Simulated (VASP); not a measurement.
Method: PBE GGA, VASP's PBE PAW potentials (set 64) (plane waves; VASP).

VASP ran on this input.

### POSCAR
```
NbC
1
    0.0000000000     2.2350000000     2.2350000000
    2.2350000000     0.0000000000     2.2350000000
    2.2350000000     2.2350000000     0.0000000000
Nb C
1 1
Direct
  0.0000000000   0.0000000000   0.0000000000
  0.5000000000   0.5000000000   0.5000000000
```

### KPOINTS
```
Regular mesh
0
Gamma
 13 13 13
0 0 0
```

INCAR:
```
# general
SYSTEM =NbC
PREC   =Accurate
ENCUT  =520
LREAL  =.False.
LASPH  =.True.   # aspherical one-centre terms

# electronic loop
EDIFF  =1E-6
NELM   =100   # most electronic steps
ALGO   =Damped
LMAXMIX=4

# smearing
ISMEAR =1   # Methfessel-Paxton
SIGMA  =0.1

# functional
GGA    =PE

# ions
ISIF   =2

# output
LWAVE  =.False.
LCHARG =.False.
```

POTCAR, in this order: Nb_sv C (PBE.64 set). Program: vasp_std.

Output of the run:

File OUTCAR:
```
 ion  position               nearest neighbor table
   1  0.000  0.000  0.000-   2 2.23   2 2.23   2 2.23   2 2.23   2 2.23   2 2.23
   2  0.500  0.500  0.500-   1 2.23   1 2.23   1 2.23   1 2.23   1 2.23   1 2.23
  LATTYP: Found a face centered cubic cell.
 ALAT       =     4.4700000000
 Subroutine PRICEL returns:
 Original cell was already a primitive cell.
 Subroutine GETGRP returns: Found 48 space group operations
The static configuration has the point symmetry O_h .
The dynamic configuration has the point symmetry O_h .
 Subroutine INISYM returns: Found 48 space group operations
 Subroutine IBZKPT returns following result:
 Found     84 irreducible k-points:

 Following reciprocal coordinates:
            Coordinates               Weight
  0.000000  0.000000  0.000000      1.000000
  0.076923  0.000000  0.000000      8.000000
  0.153846  0.000000  0.000000      8.000000
  0.230769  0.000000  0.000000      8.000000
  0.307692  0.000000  0.000000      8.000000
  0.384615  0.000000  0.000000      8.000000
  0.461538  0.000000  0.000000      8.000000
  0.076923  0.076923  0.000000      6.000000
  0.153846  0.076923  0.000000     24.000000
...
```

OSZICAR:
```
...
DMP:  12    -0.204195547703E+02   -0.43784E-01   -0.61900E-01  1008   0.137E+00   0.461E-01
DMP:  13    -0.204642938796E+02   -0.44739E-01   -0.27413E-01  1008   0.425E-01   0.683E-01
DMP:  14    -0.204849339815E+02   -0.20640E-01   -0.17642E-01  1008   0.312E-01   0.338E-01
DMP:  15    -0.205005181264E+02   -0.15584E-01   -0.12871E-01  1008   0.195E-01   0.331E-01
DMP:  16    -0.205119118551E+02   -0.11394E-01   -0.88750E-02  1008   0.129E-01   0.243E-01
DMP:  17    -0.205200308625E+02   -0.81190E-02   -0.63605E-02  1008   0.900E-02   0.181E-01
DMP:  18    -0.205259214000E+02   -0.58905E-02   -0.45942E-02  1008   0.639E-02   0.133E-01
DMP:  19    -0.205301918995E+02   -0.42705E-02   -0.32911E-02  1008   0.451E-02   0.973E-02
DMP:  20    -0.205332520642E+02   -0.30602E-02   -0.23500E-02  1008   0.320E-02   0.699E-02
DMP:  21    -0.205354422282E+02   -0.21902E-02   -0.16880E-02  1008   0.230E-02   0.503E-02
DMP:  22    -0.205370201326E+02   -0.15779E-02   -0.12449E-02  1008   0.172E-02   0.364E-02
DMP:  23    -0.205381871077E+02   -0.11670E-02   -0.94174E-03  1008   0.132E-02   0.270E-02
DMP:  24    -0.205390739224E+02   -0.88681E-03   -0.73283E-03  1008   0.104E-02   0.207E-02
DMP:  25    -0.205397690024E+02   -0.69508E-03   -0.58671E-03  1008   0.841E-03   0.164E-02
DMP:  26    -0.205403283904E+02   -0.55939E-03   -0.47764E-03  1008   0.688E-03   0.133E-02
DMP:  27    -0.205407852143E+02   -0.45682E-03   -0.39268E-03  1008   0.567E-03   0.109E-02
DMP:  28    -0.205411611424E+02   -0.37593E-03   -0.32564E-03  1008   0.472E-03   0.895E-03
DMP:  29    -0.205414728688E+02   -0.31173E-03   -0.27212E-03  1008   0.397E-03   0.742E-03
DMP:  30    -0.205417332275E+02   -0.26036E-03   -0.22860E-03  1008   0.335E-03   0.620E-03
DMP:  31    -0.205419519679E+02   -0.21874E-03   -0.19299E-03  1008   0.284E-03   0.521E-03
DMP:  32    -0.205421366929E+02   -0.18473E-03   -0.16392E-03  1008   0.242E-03   0.440E-03
DMP:  33    -0.205422937644E+02   -0.15707E-03   -0.14120E-03  1008   0.210E-03   0.375E-03
DMP:  34    -0.205424293649E+02   -0.13560E-03   -0.12241E-03  1008   0.182E-03   0.324E-03
DMP:  35    -0.205425472625E+02   -0.11790E-03   -0.10735E-03  1008   0.160E-03   0.283E-03
DMP:  36    -0.205426510219E+02   -0.10376E-03   -0.94980E-04  1008   0.142E-03   0.250E-03
DMP:  37    -0.205427432164E+02   -0.92194E-04   -0.84238E-04  1008   0.125E-03   0.223E-03
DMP:  38    -0.205428254585E+02   -0.82242E-04   -0.75709E-04  1008   0.113E-03   0.200E-03
DMP:  39    -0.205428997845E+02   -0.74326E-04   -0.69258E-04  1008   0.104E-03   0.182E-03
DMP:  40    -0.205429680548E+02   -0.68270E-04   -0.64251E-04  1008   0.965E-04   0.168E-03
DMP:  41    -0.205430315689E+02   -0.63514E-04   -0.60472E-04  1008   0.914E-04   0.157E-03
DMP:  42    -0.205430914629E+02   -0.59894E-04   -0.57517E-04  1008   0.873E-04   0.148E-03
DMP:  43    -0.205431484952E+02   -0.57032E-04   -0.54966E-04  1008   0.836E-04   0.141E-03
DMP:  44    -0.205432030399E+02   -0.54545E-04   -0.52683E-04  1008   0.802E-04   0.135E-03
DMP:  45    -0.205432553442E+02   -0.52304E-04   -0.50538E-04  1008   0.769E-04   0.129E-03
DMP:  46    -0.205433055399E+02   -0.50196E-04   -0.48533E-04  1008   0.739E-04   0.124E-03
DMP:  47    -0.205433537547E+02   -0.48215E-04   -0.46663E-04  1008   0.710E-04   0.119E-03
DMP:  48    -0.205434001235E+02   -0.46369E-04   -0.45020E-04  1008   0.687E-04   0.115E-03
DMP:  49    -0.205434448645E+02   -0.44741E-04   -0.43468E-04  1008   0.663E-04   0.111E-03
DMP:  50    -0.205434880690E+02   -0.43204E-04   -0.42046E-04  1008   0.642E-04   0.107E-03
DMP:  51    -0.205435298622E+02   -0.41793E-04   -0.40742E-04  1008   0.623E-04   0.104E-03
DMP:  52    -0.205435703647E+02   -0.40502E-04   -0.39566E-04  1008   0.606E-04   0.100E-03
DMP:  53    -0.205436096972E+02   -0.39332E-04   -0.38467E-04  1008   0.589E-04   0.975E-04
DMP:  54    -0.205436479394E+02   -0.38242E-04   -0.37429E-04  1008   0.574E-04   0.948E-04
DMP:  55    -0.205436851492E+02   -0.37210E-04   -0.36393E-04  1008   0.558E-04   0.922E-04
DMP:  56    -0.205437213295E+02   -0.36180E-04   -0.35360E-04  1008   0.542E-04   0.897E-04
DMP:  57    -0.205437564837E+02   -0.35154E-04   -0.34372E-04  1008   0.527E-04   0.871E-04
DMP:  58    -0.205437906558E+02   -0.34172E-04   -0.33390E-04  1008   0.511E-04   0.847E-04
DMP:  59    -0.205438238543E+02   -0.33199E-04   -0.32425E-04  1008   0.496E-04   0.823E-04
DMP:  60    -0.205438560919E+02   -0.32238E-04   -0.31443E-04  1008   0.481E-04   0.799E-04
DMP:  61    -0.205438873531E+02   -0.31261E-04   -0.30478E-04  1008   0.466E-04   0.775E-04
DMP:  62    -0.205439176583E+02   -0.30305E-04   -0.29566E-04  1008   0.452E-04   0.751E-04
DMP:  63    -0.205439470562E+02   -0.29398E-04   -0.28691E-04  1008   0.439E-04   0.728E-04
DMP:  64    -0.205439755853E+02   -0.28529E-04   -0.27820E-04  1008   0.425E-04   0.707E-04
DMP:  65    -0.205440032476E+02   -0.27662E-04   -0.26957E-04  1008   0.412E-04   0.685E-04
DMP:  66    -0.205440300540E+02   -0.26806E-04   -0.26107E-04  1008   0.399E-04   0.664E-04
DMP:  67    -0.205440560148E+02   -0.25961E-04   -0.25298E-04  1008   0.387E-04   0.643E-04
DMP:  68    -0.205440811728E+02   -0.25158E-04   -0.24520E-04  1008   0.375E-04   0.623E-04
DMP:  69    -0.205441055583E+02   -0.24386E-04   -0.23773E-04  1008   0.364E-04   0.604E-04
DMP:  70    -0.205441291999E+02   -0.23642E-04   -0.23056E-04  1008   0.353E-04   0.586E-04
DMP:  71    -0.205441521310E+02   -0.22931E-04   -0.22333E-04  1008   0.341E-04   0.568E-04
DMP:  72    -0.205441743439E+02   -0.22213E-04   -0.21617E-04  1008   0.330E-04   0.550E-04
DMP:  73    -0.205441958446E+02   -0.21501E-04   -0.20918E-04  1008   0.319E-04   0.533E-04
DMP:  74    -0.205442166509E+02   -0.20806E-04   -0.20262E-04  1008   0.310E-04   0.516E-04
DMP:  75    -0.205442368045E+02   -0.20154E-04   -0.19648E-04  1008   0.300E-04   0.499E-04
DMP:  76    -0.205442563498E+02   -0.19545E-04   -0.19071E-04  1008   0.292E-04   0.484E-04
DMP:  77    -0.205442753206E+02   -0.18971E-04   -0.18527E-04  1008   0.284E-04   0.470E-04
DMP:  78    -0.205442937497E+02   -0.18429E-04   -0.18139E-04  1008   0.279E-04   0.457E-04
DMP:  79    -0.205443117932E+02   -0.18043E-04   -0.17740E-04  1008   0.273E-04   0.447E-04
DMP:  80    -0.205443294402E+02   -0.17647E-04   -0.17338E-04  1008   0.266E-04   0.437E-04
DMP:  81    -0.205443466845E+02   -0.17244E-04   -0.16947E-04  1008   0.260E-04   0.427E-04
DMP:  82    -0.205443635409E+02   -0.16856E-04   -0.16567E-04  1008   0.255E-04   0.418E-04
DMP:  83    -0.205443800159E+02   -0.16475E-04   -0.16216E-04  1008   0.250E-04   0.408E-04
DMP:  84    -0.205443961422E+02   -0.16126E-04   -0.15882E-04  1008   0.245E-04   0.399E-04
DMP:  85    -0.205444119342E+02   -0.15792E-04   -0.15564E-04  1008   0.240E-04   0.391E-04
DMP:  86    -0.205444274063E+02   -0.15472E-04   -0.15251E-04  1008   0.235E-04   0.383E-04
DMP:  87    -0.205444425629E+02   -0.15157E-04   -0.14944E-04  1008   0.230E-04   0.375E-04
DMP:  88    -0.205444574123E+02   -0.14849E-04   -0.14626E-04  1008   0.225E-04   0.367E-04
DMP:  89    -0.205444719405E+02   -0.14528E-04   -0.14301E-04  1008   0.220E-04   0.359E-04
DMP:  90    -0.205444861420E+02   -0.14201E-04   -0.13980E-04  1008   0.215E-04   0.351E-04
DMP:  91    -0.205445000204E+02   -0.13878E-04   -0.13664E-04  1008   0.211E-04   0.343E-04
DMP:  92    -0.205445135792E+02   -0.13559E-04   -0.13343E-04  1008   0.206E-04   0.335E-04
DMP:  93    -0.205445268133E+02   -0.13234E-04   -0.13018E-04  1008   0.201E-04   0.327E-04
DMP:  94    -0.205445397187E+02   -0.12905E-04   -0.12706E-04  1008   0.196E-04   0.319E-04
DMP:  95    -0.205445523057E+02   -0.12587E-04   -0.12376E-04  1008   0.191E-04   0.311E-04
DMP:  96    -0.205445645634E+02   -0.12258E-04   -0.12036E-04  1008   0.185E-04   0.302E-04
DMP:  97    -0.205445764760E+02   -0.11913E-04   -0.11682E-04  1008   0.180E-04   0.294E-04
DMP:  98    -0.205445880293E+02   -0.11553E-04   -0.11312E-04  1008   0.174E-04   0.285E-04
DMP:  99    -0.205445992142E+02   -0.11185E-04   -0.10933E-04  1008   0.168E-04   0.275E-04
DMP: 100    -0.205446100186E+02   -0.10804E-04   -0.10548E-04  1008   0.162E-04   0.266E-04
   1 F= -.20544610E+02 E0= -.20544765E+02  d E =0.465930E-03
```

**OUTCAR**
```
------------------------ aborting loop EDIFF was not reached (unconverged)  ----------------------------
  FORCE on cell =-STRESS in cart. coord.  units (eV):
  Direction    XX          YY          ZZ          XY          YZ          ZX
  --------------------------------------------------------------------------------------
  Total        0.3544905      0.3544905      0.3544905      0.0000000      0.0000000      0.0000000
  in kB       25.4362255     25.4362255     25.4362255      0.0000000      0.0000000      0.0000000
  external PRESSURE =      25.4362255 kB  Pullay stress =       0.0000000 kB
  volume of cell :       22.33
      direct lattice vectors                 reciprocal lattice vectors
     0.000000000  2.235000000  2.235000000    -0.223713647  0.223713647  0.223713647
     2.235000000  0.000000000  2.235000000     0.223713647 -0.223713647  0.223713647
     2.235000000  2.235000000  0.000000000     0.223713647  0.223713647 -0.223713647
  FREE ENERGIE OF THE ION-ELECTRON SYSTEM (eV)
  ---------------------------------------------------
  free  energy   TOTEN  =       -20.5446100186 eV

  energy  without entropy=      -20.5450759488  energy(sigma->0) =      -20.54476533
```
(Selected blocks of OUTCAR.)

File stdout:
```
...
DMP:  82    -0.205443635409E+02   -0.16856E-04   -0.16567E-04  1008   0.255E-04   0.418E-04
DMP:  83    -0.205443800159E+02   -0.16475E-04   -0.16216E-04  1008   0.250E-04   0.408E-04
DMP:  84    -0.205443961422E+02   -0.16126E-04   -0.15882E-04  1008   0.245E-04   0.399E-04
DMP:  85    -0.205444119342E+02   -0.15792E-04   -0.15564E-04  1008   0.240E-04   0.391E-04
DMP:  86    -0.205444274063E+02   -0.15472E-04   -0.15251E-04  1008   0.235E-04   0.383E-04
DMP:  87    -0.205444425629E+02   -0.15157E-04   -0.14944E-04  1008   0.230E-04   0.375E-04
DMP:  88    -0.205444574123E+02   -0.14849E-04   -0.14626E-04  1008   0.225E-04   0.367E-04
DMP:  89    -0.205444719405E+02   -0.14528E-04   -0.14301E-04  1008   0.220E-04   0.359E-04
DMP:  90    -0.205444861420E+02   -0.14201E-04   -0.13980E-04  1008   0.215E-04   0.351E-04
DMP:  91    -0.205445000204E+02   -0.13878E-04   -0.13664E-04  1008   0.211E-04   0.343E-04
DMP:  92    -0.205445135792E+02   -0.13559E-04   -0.13343E-04  1008   0.206E-04   0.335E-04
DMP:  93    -0.205445268133E+02   -0.13234E-04   -0.13018E-04  1008   0.201E-04   0.327E-04
DMP:  94    -0.205445397187E+02   -0.12905E-04   -0.12706E-04  1008   0.196E-04   0.319E-04
DMP:  95    -0.205445523057E+02   -0.12587E-04   -0.12376E-04  1008   0.191E-04   0.311E-04
DMP:  96    -0.205445645634E+02   -0.12258E-04   -0.12036E-04  1008   0.185E-04   0.302E-04
DMP:  97    -0.205445764760E+02   -0.11913E-04   -0.11682E-04  1008   0.180E-04   0.294E-04
DMP:  98    -0.205445880293E+02   -0.11553E-04   -0.11312E-04  1008   0.174E-04   0.285E-04
DMP:  99    -0.205445992142E+02   -0.11185E-04   -0.10933E-04  1008   0.168E-04   0.275E-04
DMP: 100    -0.205446100186E+02   -0.10804E-04   -0.10548E-04  1008   0.162E-04   0.266E-04
 final diagonalization occupied

 -----------------------------------------------------------------------------
|                                                                             |
|           W    W    AA    RRRRR   N    N  II  N    N   GGGG   !!!           |
|           W    W   A  A   R    R  NN   N  II  NN   N  G    G  !!!           |
|           W    W  A    A  R    R  N N  N  II  N N  N  G       !!!           |
|           W WW W  AAAAAA  RRRRR   N  N N  II  N  N N  G  GGG   !            |
|           WW  WW  A    A  R   R   N   NN  II  N   NN  G    G                |
|           W    W  A    A  R    R  N    N  II  N    N   GGGG   !!!           |
|                                                                             |
|     The electronic self-consistency was not achieved in the given           |
|     number of steps (NELM). The forces and other quantities evaluated       |
|     might not be reliable so examine the results carefully. If you find     |
|     spurious results, we suggest increasing NELM, if you were close to      |
|     convergence or switching to a different ALGO or adjusting the           |
|     density mixing parameters otherwise.                                    |
|                                                                             |
 -----------------------------------------------------------------------------

   1 F= -.20544610E+02 E0= -.20544765E+02  d E =0.465930E-03
```

Convergence was not reached.

The compound is NbC in the rock salt structure. The cell was not relaxed at this level. The run is one of a series of settings (ALGO = Damped against the base run), some of them coarse on purpose. The electron count is odd and the run is not spin-polarised, which forces a metal.
